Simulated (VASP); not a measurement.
Level of theory: HSE06 screened hybrid (exact exchange on a k-mesh reduced by 3x3x1) with D3 dispersion (Becke-Johnson damping), VASP's PBE PAW potentials (set 64) (plane waves; VASP).

Input for VASP

**KPOINTS**
```
Regular mesh
0
gamma
  12 12 1
```

INCAR:
```
SYSTEM = MoS2, 2 layers
PREC = Normal
ENCUT = 400
EDIFF = 1E-5
NELM = 50
ALGO = Normal
LREAL = .FALSE.
LASPH = .TRUE.
ISMEAR = 0
SIGMA = 0.05
GGA = PE
IVDW = 12
LMAXMIX = 4
LWAVE = .FALSE.
LCHARG = .FALSE.
NELMIN = 4
SYMPREC = 1E-4
HFSCREEN = 0.2
AEXX = 0.25
LHFCALC = .TRUE.
PRECFOCK = Fast
ISYM = 3
ISIF = 0
LVHAR = .TRUE.
NKREDX = 3
NKREDY = 3
```

File POSCAR:
```
MoS2, 2 layers
1
    3.1545946870    -0.0000000000     0.0000000000
   -1.5772973435     2.7319588835    -0.0000000000
    0.0000000000    -0.0000000000    25.4102560770
Mo S
2 4
Direct
  0.6666670000   0.3333330000   0.3786979364
  0.3333330000   0.6666670000   0.6213020636
  0.3333330000   0.6666670000   0.4403563570
  0.3333330000   0.6666670000   0.3169478868
  0.6666670000   0.3333330000   0.6830521132
  0.6666670000   0.3333330000   0.5596436430
```

POTCAR, in this order: Mo S (PBE.64 set). Program: vasp_std. Read from the step before: WAVECAR.

Output

stdout:
```
 POSCAR found type information on POSCAR MoS
 POSCAR found :  2 types and       6 ions
 Reading from existing POTCAR
 Reading from existing POTCAR

 -----------------------------------------------------------------------------
|                                                                             |
|     EEEEEEE  RRRRRR   RRRRRR   OOOOOOO  RRRRRR      ###     ###     ###     |
|     E        R     R  R     R  O     O  R     R     ###     ###     ###     |
|     E        R     R  R     R  O     O  R     R     ###     ###     ###     |
|     EEEEE    RRRRRR   RRRRRR   O     O  RRRRRR       #       #       #      |
|     E        R   R    R   R    O     O  R   R                               |
|     E        R    R   R    R   O     O  R    R      ###     ###     ###     |
|     EEEEEEE  R     R  R     R  OOOOOOO  R     R     ###     ###     ###     |
|                                                                             |
|     Unsupported xc functional, please specify VDW_S6, VDW_S8, VDW_A1        |
|     and VDW_A2 in the INCAR file.                                           |
|                                                                             |
|       ---->  I REFUSE TO CONTINUE WITH THIS SICK JOB ... BYE!!! <----       |
|                                                                             |
 -----------------------------------------------------------------------------
```

VASP stops with an error: Unsupported xc functional, please specify VDW_S6, VDW_S8, VDW_A1 and VDW_A2 in the INCAR file. ----> I REFUSE TO CONTINUE WITH THIS SICK JOB ... BYE!!! <----

Exact exchange is summed on a reduced mesh (NKRED).

The cell is a sheet with vacuum, built from MoS2 (2H layered).
